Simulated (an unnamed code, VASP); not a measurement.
## Cross-check of Mo36C (Mo(100) film, 3 layers, adrow C) between VASP and the unnamed code

Aim: how closely do two programs agree when they are given the same cell, functional and k mesh? The structure shown is the start of the unnamed-code relaxation below; VASP solves that cell, so the two are compared at the walk's first step.

Method: plane waves, with VASP 6.6.1 beside it; PBE, in the unnamed code.

## Step 1: Starting point

The cell holds 37 atoms: 36 Mo and 1 C. Its edges and angles: a = 15.720 Å, b = 3.147 Å, c = 37.764 Å, α = 90.0°, β = 90.0°, γ = 90.0°. It derives from Mo. Vacuum lies along a. The structure's axis is c.

## Step 2: unnamed code: relaxation, PBE

The unnamed code runs on its PAW soft_1 files.

The two programs are compared at the cell with which this relaxation starts, whose forces are those of its first step.

Contents of input.yaml:

```yaml
crystal:
  lattice:
    - [15.7205, 0.0, 0.0]
    - [0.0, 3.147, 0.0]
    - [0.0, 0.0, 37.764]
  atoms:
    - { symbol: Mo, position: [0.2862504373, 0.0, 0.0] }
    - { symbol: Mo, position: [0.3863426736, 0.5, 0.0416666667] }
    - { symbol: Mo, position: [0.4864349098, 0.0, 0.0] }
    - { symbol: Mo, position: [0.2862504373, 0.0, 0.0833333333] }
    - { symbol: Mo, position: [0.3863426736, 0.5, 0.125] }
    - { symbol: Mo, position: [0.4864349098, 0.0, 0.0833333333] }
    - { symbol: Mo, position: [0.2862504373, 0.0, 0.1666666667] }
    - { symbol: Mo, position: [0.3863426736, 0.5, 0.2083333333] }
    - { symbol: Mo, position: [0.4864349098, 0.0, 0.1666666667] }
    - { symbol: Mo, position: [0.2862504373, 0.0, 0.25] }
    - { symbol: Mo, position: [0.3863426736, 0.5, 0.2916666667] }
    - { symbol: Mo, position: [0.4864349098, 0.0, 0.25] }
    - { symbol: Mo, position: [0.2862504373, 0.0, 0.3333333333] }
    - { symbol: Mo, position: [0.3863426736, 0.5, 0.375] }
    - { symbol: Mo, position: [0.4864349098, 0.0, 0.3333333333] }
    - { symbol: Mo, position: [0.2862504373, 0.0, 0.4166666667] }
    - { symbol: Mo, position: [0.3863426736, 0.5, 0.4583333333] }
    - { symbol: Mo, position: [0.4864349098, 0.0, 0.4166666667] }
    - { symbol: Mo, position: [0.2862504373, 0.0, 0.5] }
    - { symbol: Mo, position: [0.3863426736, 0.5, 0.5416666667] }
    - { symbol: Mo, position: [0.4864349098, 0.0, 0.5] }
    - { symbol: Mo, position: [0.2862504373, 0.0, 0.5833333333] }
    - { symbol: Mo, position: [0.3863426736, 0.5, 0.625] }
    - { symbol: Mo, position: [0.4864349098, 0.0, 0.5833333333] }
    - { symbol: Mo, position: [0.2862504373, 0.0, 0.6666666667] }
    - { symbol: Mo, position: [0.3863426736, 0.5, 0.7083333333] }
    - { symbol: Mo, position: [0.4864349098, 0.0, 0.6666666667] }
    - { symbol: Mo, position: [0.2862504373, 0.0, 0.75] }
    - { symbol: Mo, position: [0.3863426736, 0.5, 0.7916666667] }
    - { symbol: Mo, position: [0.4864349098, 0.0, 0.75] }
    - { symbol: Mo, position: [0.2862504373, 0.0, 0.8333333333] }
    - { symbol: Mo, position: [0.3863426736, 0.5, 0.875] }
    - { symbol: Mo, position: [0.4864349098, 0.0, 0.8333333333] }
    - { symbol: Mo, position: [0.2862504373, 0.0, 0.9166666667] }
    - { symbol: Mo, position: [0.3863426736, 0.5, 0.9583333333] }
    - { symbol: Mo, position: [0.4864349098, 0.0, 0.9166666667] }
    - { symbol: C, position: [0.5314148266, 0.5, 0.4583333333] }
kpoints:
  mp_grid: { grid: [1, 7, 1] }
hamiltonian:
  xc: pbe
  pseudopotentials: { kind: paw, paw: { folder: soft_1 } }
scf:
  occupations: { method: fermi_dirac, width: 0.1 }
relax:
  f_tol: 0.03
  max_steps: 40
  constraints:
    - { sites: [0, 1, 2, 3, 4, 5, 6, 7, 8, 9, 10, 11, 12, 15, 18, 21, 24, 25, 27, 28, 29, 30, 31, 32, 33, 34, 35] }
```

The run is started by

```bash
dft run input.yaml --threads 8 --pin off --max-ram 15360MiB --backend cpu --events-out ev --progress --plain --runs-dir out
```

Numbers of over 12 decimals in the logs are rounded to 6 here.

The log of the run:

```text
Warning: crystal.symmetry: narrowed to the stabiliser of the relax constraints — unitary ops 4 → 2; lowered at sites 10, 11, 22, 26 (the operations that carried what is held of a site onto what its image site leaves free; the constrained walk keeps no symmetry that its constraints do not admit)
Engine: dft, x86_64-unknown-linux-gnu
Pseudopotentials: kind: paw
Pseudopotential: Mo, paw, valence charge 14, recommended cutoff 420 eV (normal), soft_1/Mo.paw
Pseudopotential: C, paw, valence charge 4, recommended cutoff 420 eV (normal), soft_1/C.paw
Functional definition: PBE
  parameter kappa = 0.804
  parameter beta = 0.066725
  exchange = pbe_x(kappa = kappa, mu = beta*pi^2/3)
  correlation = pbe_c(beta = beta)
Crystal: 37 atoms, lattice volume = 1868.276 Å³
Basis set: ecut = 420 eV, 36609 PW (Γ), exchange–correlation on 216×48×512 points (8 copies of the dense FFT grid, shifted against one another)
Bands: 305, of which v1, the nominal top of the filled ones, is band 254 counted from 1 (253 counted from 0)
Symmetry: 2 space group operations
k-points: 4 of 7
Non-local potential: Mo, projectors of the file, l = 0: 3, l = 1: 2, l = 2: 2, l = 3: 1
Non-local potential: C, projectors of the file, l = 0: 2, l = 1: 2, l = 2: 1
PAW form: soft (Blöchl's): semilocal exchange-correlation on the pseudo side does not see the compensation charge
PAW one-centre angular grid: Mo, 590 points (default); XC on 64 Gauss nodes
PAW one-centre angular grid: C, 110 points (default); XC on 64 Gauss nodes
Initial density: superposition of atomic densities (neutral atoms: chi_scale 0, normalization atom)
Initial wavefunctions: pseudopotential atomic-orbital guess
Functional: x = pbe(κ = 0.804, μ = 0.219515), c = pbe(β = 0.066725)
SCF iter   1: F=—  HF=-178657.270396 eV  |F-HF|=—  |Δ(HF+E_count)|=         —  Δρ=6.26e-2  dr2=2.17e2  ethr=3.10e-3  ⟨swp⟩=10.2  Hψ=6097  notcnv=0
preconditioner: auto → LDOS  [metal: Δε(μ)=0.010 eV  Ē_g=3.924 eV  σ=0.100 eV  W_gap=0.03  n_scr=310 (ndim 8)  ℏωp=12.7 eV  f_vac=0.543  D(μ)=64.13/eV (n_scr^D=502)  β→1.0]
SCF iter   2: F=—  HF=-178630.116648 eV  |F-HF|=—  |Δ(HF+E_count)|=    2.72e1  Δρ=4.41e-2  dr2=8.39e1  ethr=3.10e-3  ⟨swp⟩=6.2  Hψ=3822  notcnv=0
SCF iter   3: F=—  HF=-178618.495870 eV  |F-HF|=—  |Δ(HF+E_count)|=    1.16e1  Δρ=8.85e-3  dr2=4.47e0  ethr=3.10e-3  ⟨swp⟩=3.5  Hψ=3124  notcnv=0
SCF iter   4: F=—  HF=-178617.979807 eV  |F-HF|=—  |Δ(HF+E_count)|=   5.16e-1  Δρ=2.76e-3  dr2=2.11e-1  ethr=8.79e-4  ⟨swp⟩=2.0  Hψ=2048  notcnv=0
SCF iter   5: F=—  HF=-178617.970445 eV  |F-HF|=—  |Δ(HF+E_count)|=   9.36e-3  Δρ=1.01e-3  dr2=3.53e-2  ethr=4.15e-5  ⟨swp⟩=3.0  Hψ=2454  notcnv=0
SCF iter   6: F=—  HF=-178617.974610 eV  |F-HF|=—  |Δ(HF+E_count)|=   4.16e-3  Δρ=4.69e-4  dr2=1.06e-2  ethr=6.95e-6  ⟨swp⟩=2.8  Hψ=2191  notcnv=0
SCF iter   7: F=—  HF=-178617.976839 eV  |F-HF|=—  |Δ(HF+E_count)|=   2.23e-3  Δρ=1.29e-4  dr2=8.67e-4  ethr=2.09e-6  ⟨swp⟩=2.2  Hψ=1756  notcnv=0
SCF iter   8: F=—  HF=-178617.977128 eV  |F-HF|=—  |Δ(HF+E_count)|=   2.89e-4  Δρ=6.91e-5  dr2=3.32e-4  ethr=1.71e-7  ⟨swp⟩=3.0  Hψ=1901  notcnv=0
SCF iter   9: F=—  HF=-178617.977139 eV  |F-HF|=—  |Δ(HF+E_count)|=   1.06e-5  Δρ=2.83e-5  dr2=4.06e-5  ethr=6.53e-8  ⟨swp⟩=2.0  Hψ=1731  notcnv=0
SCF iter  10: F=-178617.977139 eV  HF=-178617.977140 eV  |F-HF|=5.67e-7  |Δ(HF+E_count)|=   1.37e-6  Δρ=1.11e-5  dr2=4.85e-6  ethr=4.43e-9  ⟨swp⟩=5.0  Hψ=3961  notcnv=0
SCF 1 converged in 10 iterations: F = -178617.977139 eV  dr2 = 4.85e-6
  greatest PAW one-centre occupation: 0.999 electrons in one spin orbital (limit 2), on the Mo atom at site 16 (counted from 0), in its partial waves of l = 0
relax step   1: F+E_penalty+E_count = -178617.97713936 eV  Δ(F+E_penalty+E_count) = +0.000e0 eV  max|allowed force component| = 1.994e0 eV/Å  Δτ_max = 0.0000 Å  (10 SCF iters, dr2 threshold 2.25e-5 eV, accepted)
[...]
relax step   5: F+E_penalty+E_count = -178619.39112233 eV  Δ(F+E_penalty+E_count) = -1.142e-2 eV  max|allowed force component| = 4.751e-2 eV/Å  Δτ_max = 0.0365 Å  (6 SCF iters, dr2 threshold 2.32e-5 eV, accepted)
[...]
relax step   6: F+E_penalty+E_count = -178619.39148134 eV  Δ(F+E_penalty+E_count) = -3.590e-4 eV  max|allowed force component| = 6.375e-2 eV/Å  Δτ_max = 0.0322 Å  (8 SCF iters, accepted)
[...]
relax step   7: F+E_penalty+E_count = -178619.39228266 eV  Δ(F+E_penalty+E_count) = -8.013e-4 eV  max|allowed force component| = 2.191e-2 eV/Å  Δτ_max = 0.0126 Å  (7 SCF iters, accepted)
SCF converged after 7 iterations
Free energy (F): -178619.392283 eV
Harris-Foulkes:  -178619.392283 eV  (|F-HF|=6.46e-9)
Internal energy: -178617.374902 eV  (E = F + TS)
E sigma→0 (E₀):  -178618.383592 eV
Entropy (-TS):   -2.017381 eV (-54.524 meV/atom)
Fermi energy:    3.708998 eV
--- Per-component energies (eV) ---
  E_band       = -10605.209247
  E_kinetic    = 15177.157659
  E_local      = -288742.325873  (includes V_loc(G=0)·N_el)
  E_nonlocal   = 5419.253513
  E_hartree    = 135589.355316
  E_xc         = -6314.400995
  E_vxc        = -7862.880151  (∫ρ·V_xc dr)
  E_paw        = -115737.434050  (= ΣΔE_a)
  E_vpaw       = -5775.146446  (= ΣTr[D̂ρ^β])
  E_aug_tail   = 0.001782  (compensation charges beyond the density's cutoff)
  E_ewald      = 75991.017747
  E_smearing   = -2.017381  (= −TS)
  E_closure    = -0.000000  (closes the sum)
  Σ components = -178619.392283   (vs F -178619.392283, Δ=0.00e0)
--- Forces (eV/Å), atoms counted from 1 ---
  atom   1  Mo     1.28757884     0.00000000     0.00535981
  atom   2  Mo     0.00614555     0.00000000     0.01119486
  atom   3  Mo    -1.29302663     0.00000000    -0.00879074
  atom   4  Mo     1.30041191     0.00000000    -0.00830401
  atom   5  Mo    -0.01056286     0.00000000     0.01859492
  atom   6  Mo    -1.29791820     0.00000000    -0.00281019
  atom   7  Mo     1.27677503     0.00000000    -0.01837006
  atom   8  Mo     0.04286599     0.00000000     0.06787980
  atom   9  Mo    -1.30647137     0.00000000     0.01337098
  atom  10  Mo     1.26603802     0.00000000    -0.09978869
  atom  11  Mo    -0.24217051     0.00000000    -0.32831091
  atom  12  Mo    -1.29674070     0.00000000    -0.21542283
  atom  13  Mo     0.36366112     0.00000000    -0.33370123
  atom  14  Mo     0.00545783     0.00000000     0.00055875
  atom  15  Mo     0.00549649     0.00000000     0.00021689
  atom  16  Mo    -0.10921680     0.00000000    -0.89989820
  atom  17  Mo     0.00285735     0.00000000     0.00596073
  atom  18  Mo    -0.00660931     0.00000000    -0.02190670
  atom  19  Mo    -0.09224377     0.00000000     0.84702030
  atom  20  Mo     0.01427651     0.00000000    -0.00216036
  atom  21  Mo    -0.00698490     0.00000000     0.01863902
  atom  22  Mo     0.04963624     0.00000000     0.17127206
  atom  23  Mo    -0.01330076     0.00000000    -0.01139047
  atom  24  Mo    -0.01086133     0.00000000     0.00311468
[...]
atom  30  Mo    -1.20529919     0.00000000     0.10493316
  atom  31  Mo     1.27252417     0.00000000    -0.00272606
  atom  32  Mo     0.00050330     0.00000000    -0.02067106
  atom  33  Mo    -1.31144531     0.00000000     0.00891391
  atom  34  Mo     1.29920908     0.00000000    -0.00092374
  atom  35  Mo     0.00885922     0.00000000    -0.00457780
  atom  36  Mo    -1.29184206     0.00000000     0.01609255
  atom  37  C     -0.00351578     0.00000000    -0.00468687
  max |Σ_I F_I| component: 6.08e-5 eV/Å
--- Relaxed structure (7 steps of the walk, 7 accepted, 0 SCFs on fresh bases) ---
  F+E_penalty+E_count = -178619.39228266 eV   max|allowed force component| = 2.191e-2 eV/Å
  atoms:
    - { symbol: Mo, position: [0.2862504373, 0.0, -1.6666661200547782e-11] }
    - { symbol: Mo, position: [0.3863426736, 0.5, 0.041667] }
    - { symbol: Mo, position: [0.4864349098, 0.0, -1.6666661200547782e-11] }
    - { symbol: Mo, position: [0.2862504373, 0.0, 0.083333] }
    - { symbol: Mo, position: [0.3863426736, 0.5, 0.125000] }
    - { symbol: Mo, position: [0.4864349098, 0.0, 0.083333] }
    - { symbol: Mo, position: [0.2862504373, 0.0, 0.166667] }
    - { symbol: Mo, position: [0.3863426736, 0.5, 0.208333] }
    - { symbol: Mo, position: [0.4864349098, 0.0, 0.166667] }
    - { symbol: Mo, position: [0.2862504373, 0.0, 0.250000] }
    - { symbol: Mo, position: [0.3863426736, 0.5, 0.291667] }
    - { symbol: Mo, position: [0.4864349098, 0.0, 0.250000] }
    - { symbol: Mo, position: [0.2862504373, 0.0, 0.333333] }
    - { symbol: Mo, position: [0.377909, 0.5, 0.374549] }
    - { symbol: Mo, position: [0.473080, 0.0, 0.334740] }
    - { symbol: Mo, position: [0.2862504373, 0.0, 0.416667] }
    - { symbol: Mo, position: [0.365591, 0.5, 0.458304] }
    - { symbol: Mo, position: [0.478451, 0.0, 0.420816] }
    - { symbol: Mo, position: [0.2862504373, 0.0, 0.500000] }
    - { symbol: Mo, position: [0.378503, 0.5, 0.541837] }
    - { symbol: Mo, position: [0.478937, 0.0, 0.495516] }
    - { symbol: Mo, position: [0.2862504373, 0.0, 0.583333] }
    - { symbol: Mo, position: [0.379447, 0.5, 0.625164] }
    - { symbol: Mo, position: [0.471026, 0.0, 0.581565] }
[...]
- { symbol: Mo, position: [0.3863426736, 0.5, 0.791667] }
    - { symbol: Mo, position: [0.4864349098, 0.0, 0.750000] }
    - { symbol: Mo, position: [0.2862504373, 0.0, 0.833333] }
    - { symbol: Mo, position: [0.3863426736, 0.5, 0.875000] }
    - { symbol: Mo, position: [0.4864349098, 0.0, 0.833333] }
    - { symbol: Mo, position: [0.2862504373, 0.0, 0.916667] }
    - { symbol: Mo, position: [0.3863426736, 0.5, 0.958333] }
    - { symbol: Mo, position: [0.4864349098, 0.0, 0.916667] }
    - { symbol: C, position: [0.505520, 0.5, 0.458174] }
```

Elapsed: 4.4 min, on 8 threads of Intel Xeon at 2.70GHz, shared host; peak memory 8.6 GiB.

## Step 3: VASP: single point, PBE, start cell

The same cell, functional, mesh and smearing now go to VASP, with its own data sets.

Lines of VASP's logs that name or quote its potential files are left out.

Contents of INCAR:

```
SYSTEM = Mo36C
PREC = Accurate
ENCUT = 520
EDIFF = 1E-06
NELM = 120
ISMEAR = -1
SIGMA = 0.1
LREAL = Auto
ALGO = Normal
GGA = PE
NBANDS = 296
LASPH = .TRUE.
LORBIT = 11
LWAVE = .FALSE.
LCHARG = .FALSE.
ISIF = 2
GGA_COMPAT = .FALSE.
KPAR = 4
```

Contents of POSCAR:

```
Mo36C
1.0
   15.7205000000      0.0000000000      0.0000000000
    0.0000000000      3.1470000000      0.0000000000
    0.0000000000      0.0000000000     37.7640000000
Mo C
36 1
Direct
    0.2862504373      0.0000000000      1.0000000000
    0.3863426736      0.5000000000      0.0416666666
    0.4864349098      0.0000000000      1.0000000000
    0.2862504373      0.0000000000      0.0833333333
    0.3863426736      0.5000000000      0.1249999999
    0.4864349098      0.0000000000      0.0833333333
    0.2862504373      0.0000000000      0.1666666666
    0.3863426736      0.5000000000      0.2083333333
    0.4864349098      0.0000000000      0.1666666666
    0.2862504373      0.0000000000      0.2499999999
    0.3863426736      0.5000000000      0.2916666666
    0.4864349098      0.0000000000      0.2499999999
    0.2862504373      0.0000000000      0.3333333333
    0.3863426736      0.5000000000      0.3749999999
    0.4864349098      0.0000000000      0.3333333333
    0.2862504373      0.0000000000      0.4166666666
    0.3863426736      0.5000000000      0.4583333333
    0.4864349098      0.0000000000      0.4166666666
    0.2862504373      0.0000000000      0.4999999999
    0.3863426736      0.5000000000      0.5416666666
    0.4864349098      0.0000000000      0.4999999999
    0.2862504373      0.0000000000      0.5833333333
    0.3863426736      0.5000000000      0.6249999999
    0.4864349098      0.0000000000      0.5833333333
    0.2862504373      0.0000000000      0.6666666666
    0.3863426736      0.5000000000      0.7083333333
    0.4864349098      0.0000000000      0.6666666666
    0.2862504373      0.0000000000      0.7500000000
    0.3863426736      0.5000000000      0.7916666666
    0.4864349098      0.0000000000      0.7500000000
    0.2862504373      0.0000000000      0.8333333333
    0.3863426736      0.5000000000      0.8750000000
    0.4864349098      0.0000000000      0.8333333333
    0.2862504373      0.0000000000      0.9166666666
    0.3863426736      0.5000000000      0.9583333333
    0.4864349098      0.0000000000      0.9166666666
    0.5314148405      0.5000000000      0.4583333333
```

Contents of KPOINTS:

```
Automatic mesh
0
Gamma
1 7 1
0 0 0
```

PAW data sets: Mo_sv and C (PBE family, release 64).

The run is started by

```bash
mpirun -np 4 vasp_std
```

The log of the run:

```text
[banner, memory and clock lines left out]
running    4 mpi-ranks, on    1 nodes
[...]
LDA part: xc-table for (Slater+PW92), standard interpolation
 POSCAR, INCAR and KPOINTS ok, starting setup
[...]
entering main loop
       N       E                     dE             d eps       ncg     rms          rms(c)
DAV:   1     0.518075581445E+04    0.51808E+04   -0.31673E+05  3216   0.153E+03
DAV:   2    -0.135673796468E+03   -0.53164E+04   -0.51989E+04  2656   0.445E+02
DAV:   3    -0.375897025096E+03   -0.24022E+03   -0.22964E+03  3216   0.734E+01
DAV:   4    -0.390923318800E+03   -0.15026E+02   -0.14170E+02  3120   0.120E+01
[...]
DAV:  48    -0.352328992240E+03   -0.35484E-05   -0.13579E-06  1552   0.163E-03    0.221E-03
DAV:  49    -0.352328993531E+03   -0.12915E-05   -0.99974E-07  1480   0.105E-03    0.154E-03
DAV:  50    -0.352328994260E+03   -0.72901E-06   -0.82995E-07  1408   0.988E-04
   1 F= -.35232899E+03 E0= -.35135301E+03  d E =-.195196E+01
```

From OUTCAR (step 3):

```text
  Total      -46.9767870    -84.7203830    -89.4104774      0.0000000      0.0000000      0.0000000
  in kB      -40.2858754    -72.6536447    -76.6757283      0.0000000      0.0000000      0.0000000
  external PRESSURE =     -63.2050828 kB  Pullay stress =       0.0000000 kB

 POSITION                                       TOTAL-FORCE (eV/Angst)
 -----------------------------------------------------------------------------------
      4.50000      0.00000      0.00000         1.267675      0.000000     -0.001216
      6.07350      1.57350      1.57350         0.008437      0.000000      0.004745
      7.64700      0.00000      0.00000        -1.279932      0.000000     -0.008154
      4.50000      0.00000      3.14700         1.270226      0.000000      0.001474
      6.07350      1.57350      4.72050         0.005428      0.000000      0.003775
      7.64700      0.00000      3.14700        -1.265655      0.000000      0.004356
      4.50000      0.00000      6.29400         1.272037      0.000000      0.003667
      6.07350      1.57350      7.86750         0.009390      0.000000     -0.016715
      7.64700      0.00000      6.29400        -1.292370      0.000000      0.017372
      4.50000      0.00000      9.44100         1.276346      0.000000     -0.009269
      6.07350      1.57350     11.01450         0.001278      0.000000     -0.026855
      7.64700      0.00000      9.44100        -1.278663      0.000000     -0.066164
      4.50000      0.00000     12.58800         1.344498      0.000000      0.030064
      6.07350      1.57350     14.16150        -0.566405      0.000000     -0.358827
[...]
-----------------------------------------------------------------------------------
    total drift:                               -0.042131     -0.000000      0.000042

  FREE ENERGIE OF THE ION-ELECTRON SYSTEM (eV)
  ---------------------------------------------------
  free  energy   TOTEN  =      -352.3289942604 eV

  energy  without entropy=     -350.3770317290  energy(sigma->0) =     -351.35301299

[... 3 further parts left out ...]
[key lines of the parts left out:]
E-fermi :   1.1102
```

## Step 4: Side by side

Known differences besides the potentials themselves: the cutoff is 420 eV in the unnamed code and 520 eV in VASP (PREC = Accurate, projectors in real space). Total energies have different zeros and are not compared.

Forces on 8 of the 37 atoms, those with the largest forces and the largest differences (eV/Å; atoms numbered as in POSCAR):

| atom | unnamed code x, y, z | VASP x, y, z |
| --- | --- | --- |
| Mo9 | -1.317, 0.000, 0.017 | -1.292, 0.000, 0.017 |
| Mo13 | 1.367, 0.000, 0.029 | 1.344, 0.000, 0.030 |
| Mo16 | 1.319, 0.000, -0.176 | 1.294, 0.000, -0.176 |
| Mo18 | 0.684, 0.000, 1.912 | 0.704, 0.000, 1.898 |
| Mo19 | 1.319, 0.000, 0.176 | 1.294, 0.000, 0.176 |
| Mo21 | 0.684, 0.000, -1.912 | 0.704, 0.000, -1.898 |
| Mo22 | 1.367, 0.000, -0.029 | 1.344, 0.000, -0.030 |
| C37 | -1.994, 0.000, 0.000 | -1.976, 0.000, 0.000 |

The forces differ by 11 meV/Å r.m.s., which is 1.7 % of the r.m.s. force of 0.674 eV/Å (both taken over all components). Where the cell holds vacuum, a pressure given here is an average over it and none of the material.

## Step 5: Summary of results

```json
{
  "r.m.s. force difference (single point, PBE, start cell)": "1.7 % of the r.m.s. force"
}
```

What this shows: The r.m.s. force difference is 1.7 % of the r.m.s. force (single point, PBE, start cell), within the 3 % picked in this series as the mark of a large difference. VASP runs on this material, other cells and data sets included, that failed, so that no pair exists: single point, PBE (timeout). Such differences can come from data sets, numerical settings and the points named under the comparisons, not from the functional's error against experiment.

[Lines on the potential files, build, host, timing and source positions are cut from VASP's logs without a mark.]

[Logs are printed without paths, hosts, clocks, repeated set-up lines and the standing remarks that a program may print on its own settings, such as how far it seeks lower states.]

[Hosts, paths, dates, database ids (printed as entryN), source tags and the programs' standing remarks are cut or masked in the printed files.]

[VASP runs that did not converge can be left out without a line of their own.]
